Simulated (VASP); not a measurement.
Set up this calculation in VASP 6.6.1, as the native input.

* Task: single point
* Functional: PBE
* Dispersion: D3(BJ)
* Potentials or basis: VASP PAW PBE potentials, release 64 (S, O)
* Cutoff: 520 eV
* k mesh: 1 × 1 × 1
* Occupations: fermi-dirac, width 0.02 eV
* Spin: no spin polarisation
* Dipole correction: no
* Further INCAR settings: LREAL = Auto; ALGO = Fast; EDIFF = 1e-06; NBANDS = 69

The structure of SO2 lies in POSCAR:

```
SO2
1.0
    7.0820280000      0.0000000000      0.0000000000
    0.0000000000      7.0820280000      0.0000000000
    0.0000000000      0.0000000000      7.0820280000
S O
6 12
Direct
    0.7365969183      0.2829556731      0.5235647190
    0.3448588455      0.4391397492      0.9057010224
    0.2544045293      1.0129866756      0.5534714068
    0.0675512720      0.0915839361      1.0529046200
   -0.0640494502      0.6837024649      0.3132153671
    0.6850721291      0.7874439356      0.7134820704
    0.8800445296      0.1357097148      0.4854824070
    0.7050805221      0.4190889954      0.3701199713
    0.5487834841      0.4249206583      0.8958733289
    0.2434895767      0.4347201112      0.7280259270
    0.4367816676      1.1055872696      0.5194698468
    0.2282820684      0.8076217716      0.5236776810
   -0.0891128925      0.2088949662      0.9740995093
    0.1706432112     -0.0364302429      0.9224052771
   -0.1804285439      0.8066192339      0.1964267862
    0.1103215068      0.6035982913      0.2432354122
    0.6079190876      0.9218263469      0.8413550469
    0.8547692836      0.6835330219      0.7503500410
```

The cell was built by a generator and needn't be a form met in nature.

One way to write it, as run:

INCAR

```
SYSTEM = SO2
PREC = Accurate ; ENCUT = 520
EDIFF = 1E-6 ; ISMEAR = -1
SIGMA = 0.02 ; LREAL = Auto
LASPH = .True. ; NELM = 80
ALGO = Fast ; ISIF = 2
LWAVE = .False. ; LCHARG = .True.
GGA = PE ; IVDW = 12
LELF = .True. ; LVHAR = .True.
NBANDS = 69
```

KPOINTS

```
Automatic mesh
0
Gamma
  1 1 1
  0 0 0
```

Potentials or basis: VASP PAW PBE potentials, release 64 (S, O).

Run with:

```console
$ cat potpaw_PBE.64/S/POTCAR potpaw_PBE.64/O/POTCAR > POTCAR
$ mpirun -np 1 vasp_gam > vasp.out
```

Results of the run:

* Pressure: -0.1 GPa
* Largest force: 2.433 eV/Å
* Band gap on the k mesh: 2.24 eV, direct
* Dispersion energy per atom: -0.096 eV

Wall time 27 s on 1 thread of Intel(R) Xeon(R) 6975P-C (Granite Rapids), with other jobs on the host, peak memory 0.35 GiB.
